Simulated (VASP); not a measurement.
# Re in VASP: single point with PBEsol

Aim: the single point of Re with PBEsol.

Everything below comes from runs of VASP 6.6.1. Logs are shortened: lines on timing, memory, paths and dates and some standing lists are left out, and cuts for length are marked.

## (1) Starting point

The cell holds a slab with vacuum, 1 atom: a = 3.069 Å, b = 3.069 Å, c = 14.000 Å, α = 90.00°, β = 90.00°, γ = 120.00°.

The cell was built by a generator and needn't be a form met in nature.

## (2) Single point, PBEsol, collinear spin, typed start

INCAR reads:

```
SYSTEM = Re
  ALGO = Normal
  EDIFF = 1E-6
  ENCUT = 520
  GGA = PS
  ISIF = 2
  ISMEAR = -1
  ISPIN = 2
  LASPH = .TRUE.
  LCHARG = .TRUE.
  LELF = .TRUE.
  LMAXMIX = 4
  LORBIT = 11
  LREAL = .FALSE.
  LVHAR = .TRUE.
  LWAVE = .FALSE.
  MAGMOM = 1
  NBANDS = 14
  NELM = 150
  PREC = Accurate
  SIGMA = 0.05
```

KPOINTS reads:

```
k-points
0
G
  10 10 1
  0 0 0
```

POSCAR reads:

```
Re
1.0
    3.0690000000      0.0000000000      0.0000000000
   -1.5345000000      2.6578320000      0.0000000000
    0.0000000000      0.0000000000     14.0000000000
Re
1
Direct
    0.0000000000      0.0000000000      0.5000000000
```

Potentials or basis: VASP PAW PBE potentials, release 64 (Re).

On the command line:

```sh
$ cat potpaw_PBE.64/Re/POTCAR > POTCAR
$ mpirun -np 1 vasp_std > vasp.out
```

OUTCAR:

```text
SYSTEM = Re
   EDIFF = 1E-6
   ENCUT = 520
   GGA = PS
   ISIF = 2
   ISMEAR = -1
   ISPIN = 2
   LASPH = .TRUE.
   LORBIT = 11
   LREAL = .FALSE.
   NELM = 150
   PREC = Accurate

 ion  position               nearest neighbor table
   1  0.000  0.000  0.500-

  LATTYP: Found a hexagonal cell.
 ALAT       =     3.0690000000
 C/A-ratio  =     4.5617464972

  Lattice vectors:

 A1 = (   3.0690000000,   0.0000000000,   0.0000000000)
 A2 = (  -1.5345000000,   2.6578320000,   0.0000000000)
 A3 = (   0.0000000000,   0.0000000000,  14.0000000000)

Analysis of symmetry for initial positions (statically):
=====================================================================
 Subroutine PRICEL returns:
 Original cell was already a primitive cell.

 Routine SETGRP: Setting up the symmetry group for a
 hexagonal supercell.

 Subroutine GETGRP returns: Found 24 space group operations
 (whereof 24 operations were pure point group operations)
 out of a pool of 24 trial point group operations.

The static configuration has the point symmetry D_6h.

Analysis of symmetry for dynamics (positions and initial velocities):
=====================================================================
 Subroutine PRICEL returns:
 Original cell was already a primitive cell.

 Routine SETGRP: Setting up the symmetry group for a
 hexagonal supercell.

 Subroutine GETGRP returns: Found 24 space group operations
 (whereof 24 operations were pure point group operations)
 out of a pool of 24 trial point group operations.

The dynamic configuration has the point symmetry D_6h.

Analysis of structural, dynamic, and magnetic symmetry:
=====================================================================
 Subroutine PRICEL returns:
 Original cell was already a primitive cell.

 Routine SETGRP: Setting up the symmetry group for a
 hexagonal supercell.

 Subroutine GETGRP returns: Found 24 space group operations
 (whereof 24 operations were pure point group operations)
 out of a pool of 24 trial point group operations.

The overall configuration has the point symmetry D_6h.

 Subroutine INISYM returns: Found 24 space group operations
 (whereof 24 operations are pure point group operations),
 and found     1 'primitive' translations

----------------------------------------------------------------------------------------

                                     Primitive cell

  volume of cell :     114.1964

  direct lattice vectors                    reciprocal lattice vectors
     3.069000000  0.000000000  0.000000000     0.325839036  0.188123252  0.000000000
    -1.534500000  2.657832000  0.000000000     0.000000000  0.376246505  0.000000000
     0.000000000  0.000000000 14.000000000     0.000000000  0.000000000  0.071428571

  length of vectors
     3.069000000  3.069000031 14.000000000     0.376246508  0.376246505  0.071428571

  position of ions in fractional coordinates (direct lattice)
     0.000000000  0.000000000  0.500000000

  ion indices of the primitive-cell ions
   primitive index   ion index
                 1           1

----------------------------------------------------------------------------------------

 KPOINTS: k-points

Automatic generation of k-mesh.
 Grid dimensions read from file:
 generate k-points for:   10   10    1

 Generating k-lattice:

  Cartesian coordinates                     Fractional coordinates (reciprocal lattice)
     0.032583904  0.018812325  0.000000000     0.100000000  0.000000000  0.000000000
     0.000000000  0.037624650  0.000000000     0.000000000  0.100000000  0.000000000
     0.000000000  0.000000000  0.071428571     0.000000000  0.000000000  1.000000000

  Length of vectors
     0.037624651  0.037624650  0.071428571

  Shift w.r.t. Gamma in fractional coordinates (k-lattice)
     0.000000000  0.000000000  0.000000000

 Subroutine IBZKPT returns following result:
 ===========================================

 Found     14 irreducible k-points:

 Following reciprocal coordinates:
            Coordinates               Weight
  0.000000  0.000000  0.000000      1.000000
  0.100000 -0.000000  0.000000      6.000000
  0.200000 -0.000000  0.000000      6.000000
  0.300000  0.000000  0.000000      6.000000
  0.400000 -0.000000  0.000000      6.000000
  0.500000  0.000000  0.000000      3.000000
  0.100000  0.100000  0.000000      6.000000
  0.200000  0.100000  0.000000     12.000000
  0.300000  0.100000  0.000000     12.000000
  0.400000  0.100000  0.000000     12.000000
  0.200000  0.200000  0.000000      6.000000
  0.300000  0.200000  0.000000     12.000000
  0.400000  0.200000  0.000000      6.000000
  0.300000  0.300000  0.000000      6.000000
   k-points           NKPTS =     14   k-points in BZ     NKDIM =     14   number of bands    NBANDS=     14
   number of dos      NEDOS =    301   number of ions     NIONS =      1
   total plane-waves  NPLWV =  62208
   dimension x,y,z NGX =    24 NGY =   24 NGZ =  108
   dimension x,y,z NGXF=    48 NGYF=   48 NGZF=  216
   ions per type =               1
   NGX,Y,Z   is equivalent  to a cutoff of  13.00, 13.00, 12.82 a.u.
   NGXF,Y,Z  is equivalent  to a cutoff of  26.00, 26.00, 25.65 a.u.
 SYSTEM =  Re
   PREC   = accura    normal or accurate (medium, high low for compatibility)
   ISTART =      0    job   : 0-new  1-cont  2-samecut
   ICHARG =      2    charge: 1-file 2-atom 10-const
   ISPIN  =      2    spin polarized calculation?
   LNONCOLLINEAR =      F non collinear calculations
   LSORBIT =      F    spin-orbit coupling
   LASPH  =      T    aspherical Exc in radial PAW
   ENCUT  =  520.0 eV  38.22 Ry    6.18 a.u.   5.71  5.71 26.03*2*pi/ulx,y,z
   NELM   =    150;   NELMIN=  2; NELMDL= -5     # of ELM steps
   EDIFF  = 0.1E-05   stopping-criterion for ELM
   LREAL  =      F    real-space projection
   EDIFFG = 0.1E-04   stopping-criterion for IOM
   NSW    =      0    number of steps for IOM
   IBRION =     -1    ionic relax: 0-MD 1-quasi-New 2-CG
   NFREE  =      0    steps in history (QN), initial steepest desc. (CG)
   ISIF   =      2    stress and relaxation
   ISYM   =      2    0-nonsym 1-usesym 2-fastsym
   POTIM  = 0.5000    time-step for ionic-motion
   TEBEG  =    0.0;   TEEND  =   0.0 temperature during run
   PSTRESS=    0.0 pullay stress
   NELECT =       7.0000    total number of electrons
   NUPDOWN=      -1.0000    fix difference up-down
   EMIN   =  10.00;   EMAX   =-10.00  energy-range for DOS
   EFERMI =   0.00;   METHOD = LEGACY
   ISMEAR =    -1;   SIGMA  =   0.05  broadening in eV -4-tet -1-fermi 0-gaus
   EFERMI_NEDOS =   21; number of points for ismear=-14 and -15
   IALGO  =     38    algorithm
   IMIX   =      4    mixing-type and parameters
     AMIX     =   0.40;   BMIX     =  1.00
     AMIX_MAG =   1.60;   BMIX_MAG =  1.00
  volume/ion in A,a.u.               =     114.20       770.64
  Fermi-wavevector in a.u.,A,eV,Ry     =   0.645491  1.219801  5.668981  0.416658
  Thomas-Fermi vector in A             =   1.713164
   LORBIT       =     11    0 simple, 1 ext, 2 COOP (PROOUT), +10 PAW based schemes
   GGA     = PS    functional components
   LHFCALC =     F    Hartree Fock is set to
   AEXX    =    0.0000 exact exchange contribution
   IVDW    =     0    specifies the selected vdW correction
   LEPSILON=     F    determine dielectric tensor
   LRPA    =     F    only Hartree local field effects (RPA)
 spin polarized calculation
  energy-cutoff  :      520.00
  volume of cell :      114.20
 maximum number of plane-waves:      3095
 NGX is ok and might be reduce to    24
   NGX = 11   NGY = 11   NGZ = 53

 number of electron       7.0000001 magnetization       1.4112646

 Free energy of the ion-electron system (eV)
  ---------------------------------------------------
  ext. energy  EPLUGINS =         0.00000000
  ---------------------------------------------------
  free energy    TOTEN  =        -8.35706659 eV

  energy without entropy =       -8.33813527  energy(sigma->0) =       -8.34760093

 E-fermi :  -3.5076     XC(G=0):  -3.3531

 val. band max:       -3.5563675448   @ k =   0.1000  -0.0000   0.0000
 cond. band min:      -3.5033676359   @ k =   0.2000   0.2000   0.0000
 fundamental gap:      0.0529999089
 Fermi energy:        -3.5076186510

 spin component 1

 k-point     1 :       0.0000    0.0000    0.0000
  band No.  band energies     occupation
      1      -9.0300      1.00000
      2      -5.3651      1.00000
      3      -4.2826      1.00000
      4      -4.2826      1.00000
      5      -2.7029      0.00000
      6      -2.7029      0.00000
      7      -2.5443      0.00000
      8       1.3855      0.00000
      9       2.3809      0.00000
     10       3.0461      0.00000
     11       5.8652      0.00000
     12       6.8342      0.00000
     13      10.8495      0.00000
     14      11.0633      0.00000
[... 206 lines left out ...]
  band No.  band energies     occupation
      1      -5.0931      1.00000
      2      -4.9895      1.00000
      3      -4.5543      1.00000
      4      -4.4310      1.00000
      5      -4.1896      1.00000
      6       1.0090      0.00000
      7       2.7227      0.00000
      8       3.8674      0.00000
      9       4.5757      0.00000
     10       6.9586      0.00000
     11       7.0429      0.00000
     12       7.7974      0.00000
     13       8.4324      0.00000
     14       8.7462      0.00000
 Fermi energy:        -3.5076186510

 spin component 2

 k-point     1 :       0.0000    0.0000    0.0000
  band No.  band energies     occupation
      1      -8.7229      1.00000
      2      -3.8229      0.99818
      3      -3.8229      0.99818
      4      -3.6854      0.97221
      5      -1.9047      0.00000
      6      -1.8594      0.00000
      7      -1.8594      0.00000
      8       1.5714      0.00000
      9       2.5383      0.00000
     10       3.3049      0.00000
     11       6.0242      0.00000
     12       7.1571      0.00000
     13      11.0828      0.00000
     14      11.1694      0.00000
[... 207 lines left out ...]
      1      -4.7174      1.00000
      2      -4.2661      1.00000
      3      -4.1925      1.00000
      4      -3.6798      0.96902
      5      -2.2305      0.00000
      6       1.5609      0.00000
      7       3.1508      0.00000
      8       5.0059      0.00000
      9       5.0084      0.00000
     10       7.1325      0.00000
     11       7.4789      0.00000
     12       8.0914      0.00000
     13       8.5802      0.00000
     14       8.9501      0.00000

------------------------ aborting loop because EDIFF is reached ----------------------------------------

  FORCE on cell =-STRESS in cart. coord.  units (eV):
  Direction    XX          YY          ZZ          XY          YZ          ZX
  --------------------------------------------------------------------------------------
  -------------------------------------------------------------------------------------
  Total       -9.4023714     -9.4023717     -0.0111365      0.0000000      0.0000000      0.0000000
  in kB     -131.9154110   -131.9154146     -0.1562452      0.0000000      0.0000000      0.0000000
  external PRESSURE =     -87.9956903 kB  Pullay stress =       0.0000000 kB

 VOLUME and BASIS-vectors are now :
 -----------------------------------------------------------------------------
  energy-cutoff  :      520.00
  volume of cell :      114.20
      direct lattice vectors                 reciprocal lattice vectors
     3.069000000  0.000000000  0.000000000     0.325839036  0.188123252  0.000000000
    -1.534500000  2.657832000  0.000000000     0.000000000  0.376246505  0.000000000
     0.000000000  0.000000000 14.000000000     0.000000000  0.000000000  0.071428571

 POSITION                                       TOTAL-FORCE (eV/Angst)
 -----------------------------------------------------------------------------------
      0.00000      0.00000      7.00000         0.000000      0.000000      0.000000
 -----------------------------------------------------------------------------------
    total drift:                               -0.000000     -0.000000      0.000000

  FREE ENERGIE OF THE ION-ELECTRON SYSTEM (eV)
  ---------------------------------------------------
  free  energy   TOTEN  =        -8.3570665867 eV

  energy  without entropy=       -8.3381352674  energy(sigma->0) =       -8.34760093

 total charge

# of ion       s       p       d       tot
------------------------------------------
    1        0.530   0.221   4.392   5.142

 magnetization (x)

# of ion       s       p       d       tot
------------------------------------------
    1        0.063   0.011   1.102   1.176
```

Run time: 30 s. Hardware: 1 thread of Intel Xeon 6975P-C (Granite Rapids), shared host; peak memory 0.28 GiB.

Results:

```
Free energy                                           : -8.3571 eV
Band gap on the k mesh                                : none (metal or under the smearing width)
Net moment                                            : 1.41 μB per cell
Site moments                                          : Re +1.18 μB
Valence electrons inside the program's atomic spheres : Re 5.14
```

Levels at points of the mesh, in eV from the Fermi level:
Spin up:
| k point | band 2 | band 3 | band 4 | band 5 | band 6 | band 7 |
| --- | --- | --- | --- | --- | --- | --- |
| (0.00, 0.00, 0.00) | -1.86 | -0.77 | -0.77 | 0.80 | 0.80 | 0.96 |
| (0.50, 0.00, 0.00) | -2.06 | -0.80 | 0.24 | 1.84 | 2.37 | 5.28 |
Spin down:
```csv
k point,band 1,band 2,band 3,band 4,band 5,band 6,band 7
"(0.00, 0.00, 0.00)",-5.22,-0.32,-0.32,-0.18,1.60,1.65,1.65
"(0.50, 0.00, 0.00)",-2.98,-1.36,1.06,1.14,2.08,2.90,5.88
```

Caveat: the PAW data sets were made with another functional, which shifts forces and pressure a little. The run has no spin-orbit coupling, so splittings on Re are missing.
